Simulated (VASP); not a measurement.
Mg2TeS:

```
Mg Te S
1.0
     3.59535    0.00000    0.00000
     0.00000    3.59535    0.00000
     0.00000    0.00000    7.61542
Mg Te S
2 1 1
Direct
  0.50000 0.50000 0.26440
  0.50000 0.50000 0.73560
  0.00000 0.00000 0.00000
  0.00000 0.00000 0.50000
```

The cell was built by a generator and needn't be a form met in nature.

```yaml
Program: VASP 6.6.1
Task: relaxation of cell and atoms
Functional: PBE
Potentials_or_basis: VASP PAW PBE potentials, release 64 (Mg, Te, S)
Cutoff: 520 eV
k_mesh: 4 × 4 × 2
Occupations: gaussian, width 0.15 eV
Spin: no spin polarisation
```

At the start: pressure -5.8 GPa; volume 24.61 Å³/atom.

**Question.** How do energy, volume and symmetry change on relaxing?

**Answer.** Over 8 steps the energy falls by 141.0 meV/atom and the volume is 21.08 Å³/atom (-14.4 %); space group P4/mmm (No. 123, to 0.05 Å).

Step by step:
```
step  energy change (eV)  largest force (eV/Å)  pressure (GPa)  volume (Å³)
   1              0.0000                0.9051           -5.78        98.44
   2             -0.3446                1.0026           -0.65        86.31
   3             -0.3591                1.0024            1.52        83.10
   4             -0.4589                0.5940            1.70        82.72
   5             -0.5040                0.0715            1.82        82.32
   6             -0.5604                0.0005           -0.85        85.69
   7             -0.5610                0.0101           -0.68        85.39
   8             -0.5639                0.0119            0.06        84.31
```

Final structure:
```yaml
crystal:
  lattice:
    - [3.37043, 0.00000, 0.00000]
    - [0.00000, 3.37043, 0.00000]
    - [0.00000, 0.00000, 7.42139]
  atoms:
    - { symbol: Mg, position: [0.50000, 0.50000, 0.29498] }
    - { symbol: Mg, position: [0.50000, 0.50000, 0.70502] }
    - { symbol: Te, position: [0.00000, 0.00000, 0.00000] }
    - { symbol: S, position: [0.00000, 0.00000, 0.50000] }
```

Caveat: the k mesh is coarse (spacing up to 0.44 Å⁻¹), so the values aren't converged.

The PBE cell relaxation behind this (4 atoms in its input) took 26 s (wall time) on one MPI rank of AMD EPYC 9R45 (Zen 5). Command: `mpirun -np 1 vasp_std > vasp.out`. The host was shared, so the time is rough.
